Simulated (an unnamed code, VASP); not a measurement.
## TeW5 (W(100), 5 layers, one monolayer of Te on hollow sites) in two plane-wave programs

Wanted: the spread between two codes on one cell, functional and k mesh. Of the first pair: The structure shown is the start of the unnamed-code relaxation below; VASP solves that cell, so the two are compared at the walk's first step.

Calculated with the unnamed code; plane waves, with VASP 6.6.1 beside it; PBE.

### Step 1. Starting point

The cell holds 6 atoms: 5 W and 1 Te. Its edges and angles: a = 3.160 Å, b = 3.160 Å, c = 25.320 Å, α = 90.0°, β = 90.0°, γ = 90.0°. Vacuum lies along c.

### Step 2. The unnamed code: relaxation, PBE

The unnamed code runs on its default PAW (the set named soft_2) files.

The two programs are compared at the cell with which this relaxation starts, whose forces are those of its first step.

File input.yaml:

```yaml
crystal:
  lattice:
    - [3.16, 0.0, 0.0]
    - [0.0, 3.16, 0.0]
    - [0.0, 0.0, 25.32]
  atoms:
    - { symbol: W, position: [0.0, 0.0, 0.3278041074] }
    - { symbol: W, position: [0.5, 0.5, 0.3902053712] }
    - { symbol: W, position: [0.0, 0.0, 0.4526066351] }
    - { symbol: W, position: [0.5, 0.5, 0.5150078989] }
    - { symbol: W, position: [0.0, 0.0, 0.5774091627] }
    - { symbol: Te, position: [0.5, 0.5, 0.6564691624] }
kpoints:
  mp_grid: { grid: [8, 8, 1] }
hamiltonian:
  xc: pbe
scf:
  occupations: { method: fermi_dirac, width: 0.1 }
  convergence: { dr2_threshold: 1.0e-08 }
efield:
  axis: 3
  dipole_correction: true
  ramp_position: 0.97
  ramp_width: 0.04
relax:
  f_tol: 0.01
  constraints: [{ sites: [0, 1, 2] }]
output:
  write_potential: true
  write_density: true
  volumetric_format: npy
```

Run with:

```
$ dft run input.yaml --threads 4 --pin off --max-ram 8192MiB --backend cpu --events-out ev --progress --plain --runs-dir out
```

Numbers of over 12 decimals in the logs are rounded to 6 here.

Log:

```text
Engine: dft, x86_64-unknown-linux-gnu
Pseudopotentials: kind: paw
Pseudopotential: W, paw, valence charge 14, recommended cutoff 420 eV (normal), W.paw
Pseudopotential: Te, paw, valence charge 16, recommended cutoff 420 eV (normal), Te.paw
Functional definition: PBE
  parameter kappa = 0.804
  parameter beta = 0.066725
  exchange = pbe_x(kappa = kappa, mu = beta*pi^2/3)
  correlation = pbe_c(beta = beta)
Crystal: 6 atoms, lattice volume = 252.835 Å³
Basis set: ecut = 420 eV, 4957 PW (Γ), exchange–correlation on 48×48×360 points (8 copies of the dense FFT grid, shifted against one another)
Bands: 52, of which v1, the nominal top of the filled ones, is band 43 counted from 1 (42 counted from 0)
Symmetry: 8 space group operations
Space group: P4mm (ITA 99), of the structure as read, at distance tolerance 6.3e-5 Å
k-points: 15 of 64
Non-local potential: W, projectors of the file, l = 0: 3, l = 1: 2, l = 2: 2, l = 3: 1
Non-local potential: Te, projectors of the file, l = 0: 2, l = 1: 2, l = 2: 2, l = 3: 2
PAW form: soft (Blöchl's): semilocal exchange-correlation on the pseudo side does not see the compensation charge
PAW one-centre angular grid: W, 590 points (default); XC on 64 Gauss nodes
PAW one-centre angular grid: Te, 590 points (default); XC on 64 Gauss nodes
Initial density: superposition of atomic densities (neutral atoms: chi_scale 0, normalization atom), corrected by the library's trained network
Initial wavefunctions: pseudopotential atomic-orbital guess
Functional: x = pbe(κ = 0.804, μ = 0.219515), c = pbe(β = 0.066725)
SCF iter   1: F=—  HF=-58900.701786 eV  |F-HF|=—  |Δ(HF+E_count)|=         —  Δρ=7.03e-3  dr2=3.19e0  ethr=1.77e-3  p=-0.011 e·Å  D=-7.95e-3 V/Å  ΔV_dip=0.20 eV  dr2_dipole=1.86e0  V_vac-E_F(+/−)=4.39/4.19 eV  ⟨swp⟩=9.5  Hψ=3713  notcnv=0
efield: sawtooth ramp at fractional position 0.9700 (set: `efield.ramp_position`, or a place that a band, a saddle search or an elastic batch's reference lends), width 0.0400; the density the first Hamiltonian is built on has a dipole p = -0.011 e·Å; the dipole correction subtracts the counter field D = -7.95e-3 V/Å, which shifts the + side's vacuum level by +0.20 eV against the − side's; the planar-averaged density in the ramp window peaks in size at 2.7e-5 e/Å³
preconditioner: auto → LDOS  [metal: Δε(μ)=0.086 eV  Ē_g=5.242 eV  σ=0.100 eV  W_gap=0.21  n_scr=54 (ndim 8)  ℏωp=14.0 eV  f_vac=0.526  D(μ)=4.59/eV (n_scr^D=14)  β→1.0]
SCF iter   2: F=—  HF=-58900.656935 eV  |F-HF|=—  |Δ(HF+E_count)|=   4.49e-2  Δρ=4.33e-3  dr2=6.62e-1  ethr=1.77e-3  p=0.050 e·Å  D=3.60e-2 V/Å  ΔV_dip=-0.91 eV  dr2_dipole=3.49e-1  V_vac-E_F(+/−)=3.39/4.30 eV  ⟨swp⟩=3.1  Hψ=1147  notcnv=0
SCF iter   3: F=—  HF=-58900.621907 eV  |F-HF|=—  |Δ(HF+E_count)|=   3.50e-2  Δρ=9.46e-4  dr2=2.94e-2  ethr=7.69e-4  p=0.026 e·Å  D=1.84e-2 V/Å  ΔV_dip=-0.47 eV  dr2_dipole=1.58e-2  V_vac-E_F(+/−)=3.81/4.28 eV  ⟨swp⟩=2.3  Hψ=1034  notcnv=0
SCF iter   4: F=—  HF=-58900.621505 eV  |F-HF|=—  |Δ(HF+E_count)|=   4.02e-4  Δρ=2.36e-4  dr2=7.03e-4  ethr=3.42e-5  p=0.028 e·Å  D=2.00e-2 V/Å  ΔV_dip=-0.51 eV  dr2_dipole=2.25e-4  V_vac-E_F(+/−)=3.77/4.28 eV  ⟨swp⟩=2.0  Hψ=1061  notcnv=0
SCF iter   5: F=—  HF=-58900.621555 eV  |F-HF|=—  |Δ(HF+E_count)|=   5.01e-5  Δρ=1.03e-4  dr2=3.88e-5  ethr=8.18e-7  p=0.028 e·Å  D=2.01e-2 V/Å  ΔV_dip=-0.51 eV  dr2_dipole=3.63e-8  V_vac-E_F(+/−)=3.77/4.28 eV  ⟨swp⟩=2.0  Hψ=1164  notcnv=0
SCF iter   6: F=—  HF=-58900.621543 eV  |F-HF|=—  |Δ(HF+E_count)|=   1.24e-5  Δρ=3.76e-5  dr2=6.16e-6  ethr=4.51e-8  p=0.028 e·Å  D=2.01e-2 V/Å  ΔV_dip=-0.51 eV  dr2_dipole=8.55e-7  V_vac-E_F(+/−)=3.77/4.28 eV  ⟨swp⟩=2.7  Hψ=1161  notcnv=0
SCF iter   7: F=—  HF=-58900.621627 eV  |F-HF|=—  |Δ(HF+E_count)|=   8.41e-5  Δρ=1.77e-5  dr2=1.07e-6  ethr=7.17e-9  p=0.028 e·Å  D=2.01e-2 V/Å  ΔV_dip=-0.51 eV  dr2_dipole=3.47e-8  V_vac-E_F(+/−)=3.77/4.28 eV  ⟨swp⟩=2.3  Hψ=1225  notcnv=0
SCF iter   8: F=—  HF=-58900.621627 eV  |F-HF|=—  |Δ(HF+E_count)|=   1.12e-7  Δρ=4.23e-6  dr2=9.21e-8  ethr=1.25e-9  p=0.028 e·Å  D=2.01e-2 V/Å  ΔV_dip=-0.51 eV  dr2_dipole=4.43e-8  V_vac-E_F(+/−)=3.77/4.28 eV  ⟨swp⟩=2.3  Hψ=1245  notcnv=0
SCF iter   9: F=—  HF=-58900.621627 eV  |F-HF|=—  |Δ(HF+E_count)|=   7.13e-8  Δρ=2.18e-6  dr2=3.76e-8  ethr=1.16e-11  p=0.028 e·Å  D=2.01e-2 V/Å  ΔV_dip=-0.51 eV  dr2_dipole=2.41e-11  V_vac-E_F(+/−)=3.77/4.28 eV  ⟨swp⟩=11.5  Hψ=6082  notcnv=0
SCF iter  10: F=-58900.621627 eV  HF=-58900.621627 eV  |F-HF|=6.69e-10  |Δ(HF+E_count)|=   4.50e-9  Δρ=7.88e-7  dr2=3.69e-9  ethr=1.16e-11  p=0.028 e·Å  D=2.02e-2 V/Å  ΔV_dip=-0.51 eV  dr2_dipole=8.91e-11  V_vac-E_F(+/−)=3.77/4.28 eV  ⟨swp⟩=8.7  Hψ=5786  notcnv=0
SCF 1 converged in 10 iterations: F = -58900.621627 eV  dr2 = 3.69e-9
  greatest PAW one-centre occupation: 1.000 electrons in one spin orbital (limit 2), on the W atom at site 0 (counted from 0), in its partial waves of l = 0
[...]
SCF iter   6: F=—  HF=-58900.783176 eV  |F-HF|=—  |Δ(HF+E_count)|=   8.05e-5  Δρ=5.19e-6  dr2=1.10e-7  ethr=9.07e-10  p=0.020 e·Å  D=1.44e-2 V/Å  ΔV_dip=-0.37 eV  dr2_dipole=1.66e-9  V_vac-E_F(+/−)=3.92/4.28 eV  ⟨swp⟩=2.7  Hψ=1428  notcnv=0
SCF iter   7: F=-58900.783177 eV  HF=-58900.783177 eV  |F-HF|=1.51e-8  |Δ(HF+E_count)|=   1.18e-7  Δρ=1.73e-6  dr2=9.32e-9  ethr=1.16e-11  p=0.020 e·Å  D=1.44e-2 V/Å  ΔV_dip=-0.37 eV  dr2_dipole=5.41e-10  V_vac-E_F(+/−)=3.92/4.28 eV  ⟨swp⟩=9.3  Hψ=6459  notcnv=0
SCF 4 converged in 7 iterations: F = -58900.783177 eV  dr2 = 9.32e-9
relax step   4: F+E_penalty+E_count = -58900.78317658 eV  Δ(F+E_penalty+E_count) = -6.520e-3 eV  max|allowed force component| = 3.606e-2 eV/Å  Δτ_max = 0.0390 Å  (7 SCF iters, accepted)
SCF iter   1: F=—  HF=-58900.783220 eV  |F-HF|=—  |Δ(HF+E_count)|=         —  Δρ=1.49e-4  dr2=4.65e-4  ethr=6.61e-6  p=0.020 e·Å  D=1.44e-2 V/Å  ΔV_dip=-0.37 eV  dr2_dipole=2.41e-4  V_vac-E_F(+/−)=3.92/4.29 eV  ⟨swp⟩=2.0  Hψ=1327  notcnv=0
efield: sawtooth ramp at fractional position 0.9700 (set: `efield.ramp_position`, or a place that a band, a saddle search or an elastic batch's reference lends), width 0.0400; the density the first Hamiltonian is built on has a dipole p = 0.020 e·Å; the dipole correction subtracts the counter field D = 1.44e-2 V/Å, which shifts the + side's vacuum level by -0.37 eV against the − side's; the planar-averaged density in the ramp window peaks in size at 2.1e-6 e/Å³
preconditioner: auto → LDOS  [metal: Δε(μ)=0.030 eV  Ē_g=5.375 eV  σ=0.100 eV  W_gap=0.07  n_scr=54 (ndim 8)  ℏωp=14.0 eV  f_vac=0.534  D(μ)=5.59/eV (n_scr^D=20)  β→1.0]
SCF iter   2: F=—  HF=-58900.783204 eV  |F-HF|=—  |Δ(HF+E_count)|=   1.65e-5  Δρ=7.15e-5  dr2=6.14e-5  ethr=5.41e-7  p=0.020 e·Å  D=1.41e-2 V/Å  ΔV_dip=-0.36 eV  dr2_dipole=1.42e-6  V_vac-E_F(+/−)=3.93/4.28 eV  ⟨swp⟩=2.0  Hψ=1128  notcnv=0
SCF iter   3: F=—  HF=-58900.783195 eV  |F-HF|=—  |Δ(HF+E_count)|=   8.21e-6  Δρ=4.71e-5  dr2=1.91e-5  ethr=7.14e-8  p=0.020 e·Å  D=1.42e-2 V/Å  ΔV_dip=-0.36 eV  dr2_dipole=1.46e-6  V_vac-E_F(+/−)=3.92/4.28 eV  ⟨swp⟩=2.4  Hψ=1331  notcnv=0
SCF iter   4: F=—  HF=-58900.783191 eV  |F-HF|=—  |Δ(HF+E_count)|=   4.33e-6  Δρ=3.95e-6  dr2=1.43e-7  ethr=2.22e-8  p=0.020 e·Å  D=1.41e-2 V/Å  ΔV_dip=-0.36 eV  dr2_dipole=1.52e-8  V_vac-E_F(+/−)=3.93/4.28 eV  ⟨swp⟩=3.1  Hψ=1416  notcnv=0
SCF iter   5: F=—  HF=-58900.783274 eV  |F-HF|=—  |Δ(HF+E_count)|=   8.26e-5  Δρ=1.50e-6  dr2=6.20e-9  ethr=1.16e-11  p=0.020 e·Å  D=1.41e-2 V/Å  ΔV_dip=-0.36 eV  dr2_dipole=6.16e-10  V_vac-E_F(+/−)=3.93/4.28 eV  ⟨swp⟩=12.0  Hψ=6348  notcnv=0
SCF iter   6: F=-58900.783274 eV  HF=-58900.783274 eV  |F-HF|=1.84e-9  |Δ(HF+E_count)|=   1.73e-8  Δρ=5.40e-7  dr2=1.48e-9  ethr=7.21e-12  p=0.020 e·Å  D=1.41e-2 V/Å  ΔV_dip=-0.36 eV  dr2_dipole=2.98e-11  V_vac-E_F(+/−)=3.93/4.28 eV  ⟨swp⟩=8.2  Hψ=5618  notcnv=0
SCF 5 converged in 6 iterations: F = -58900.783274 eV  dr2 = 1.48e-9
relax step   5: F+E_penalty+E_count = -58900.78327369 eV  Δ(F+E_penalty+E_count) = -9.711e-5 eV  max|allowed force component| = 3.020e-3 eV/Å  Δτ_max = 0.0044 Å  (6 SCF iters, accepted)
NSCF: frozen V_eff on 15 k-points
the search or the solves at the SCF's close seem to have found levels that the self-consistency loop had missed (the run counts 1). By its estimate they hold under 1e-12 electrons; where the run keeps them, the occupations were computed again with them
SCF converged after 6 iterations
Free energy (F): -58900.783274 eV
Harris-Foulkes:  -58900.783274 eV  (|F-HF|=1.84e-9)
Internal energy: -58900.606810 eV  (E = F + TS)
E sigma→0 (E₀):  -58900.695042 eV
Entropy (-TS):   -0.176464 eV (-29.411 meV/atom)
Fermi energy:    6.076653 eV
Dipole field:    D = 0.014133 V/Å  (p = 0.019747 e·Å, saw-weighted, corrected)
Work function:   Φ+ = 3.9252 eV   Φ− = 4.2831 eV
Levels:          The Fermi level and band energies are counted from a zero that moves with the ramp; work functions are not
--- Per-component energies (eV) ---
  E_band       = -1867.568796
  E_kinetic    = 2427.225104
  E_local      = -110316.843906  (includes V_loc(G=0)·N_el)
  E_nonlocal   = -303.877637
  E_hartree    = 54312.808853
  E_xc         = -1455.867178
  E_vxc        = -1294.074626  (∫ρ·V_xc dr)
  E_paw        = -47475.531220  (= ΣΔE_a)
  E_vpaw       = -1005.629540  (= ΣTr[D̂ρ^β])
  E_aug_tail   = -0.000479  (compensation charges beyond the density's cutoff)
  E_efield     = 0.000140  (sawtooth field / dipole correction)
  E_vefield    = 0.023325  (∫n·V_field dr)
  E_ewald      = 43911.479514
  E_smearing   = -0.176464  (= −TS)
  E_closure    = -0.000000  (closes the sum)
  Σ components = -58900.783274   (vs F -58900.783274, Δ=0.00e0)
--- Forces (eV/Å), atoms counted from 1 ---
  atom   1  W      0.00000000     0.00000000     1.34990406
  atom   2  W     -0.00000000    -0.00000000    -1.48015708
  atom   3  W      0.00000000     0.00000000     0.13196374
  atom   4  W     -0.00000000     0.00000000    -0.00302024
  atom   5  W      0.00000000     0.00000000     0.00197071
  atom   6  Te    -0.00000000     0.00000000    -0.00067163
  max |Σ_I F_I| component: 1.04e-5 eV/Å
--- Band table (eV; the first three rows and the last of 15) ---
  k-point 0: bands = [... 39 lower, 5.3359, 5.4626, 5.6447, 5.6447, 5.8513, 6.4043, 6.8539, 6.8539, ... 5 higher]
  k-point 1: bands = [... 39 lower, 5.0882, 5.4770, 5.6000, 5.9126, 6.1347, 6.1986, 6.8841, 7.0042, ... 5 higher]
  k-point 2: bands = [... 39 lower, 4.7484, 5.2229, 5.2484, 6.0619, 6.2051, 6.6685, 6.8599, 7.1563, ... 5 higher]
  k-point 14: bands = [... 39 lower, 5.4821, 5.4821, 6.0341, 7.8024, 8.0406, 8.2000, 8.2000, 8.7557, ... 5 higher]
--- Relaxed structure (5 steps of the walk, 5 accepted, 0 SCFs on fresh bases) ---
  F+E_penalty+E_count = -58900.78327369 eV   max|allowed force component| = 3.020e-3 eV/Å
  atoms:
    - { symbol: W, position: [0.0, 0.0, 0.327804] }
    - { symbol: W, position: [0.500000, 0.500000, 0.390205] }
    - { symbol: W, position: [0.0, 0.0, 0.452607] }
    - { symbol: W, position: [0.500000, 0.500000, 0.514790] }
    - { symbol: W, position: [2.507395907632637e-18, 0, 0.579020] }
    - { symbol: Te, position: [0.500000, 0.500000, 0.648352] }
```

It took 30 s on 4 threads of Intel Xeon at 2.70GHz, shared host; peak memory 0.72 GiB.

[end of part 1 of 2]

[Lines on the potential files, build, host, timing and source positions are cut from VASP's logs without a mark.]

[Logs are printed without paths, hosts, clocks, repeated set-up lines and the standing remarks that a program may print on its own settings, such as how far it seeks lower states.]

[Hosts, paths, dates, database ids (printed as entryN), source tags and the programs' standing remarks are cut or masked in the printed files.]

[VASP runs that did not converge can be left out without a line of their own.]
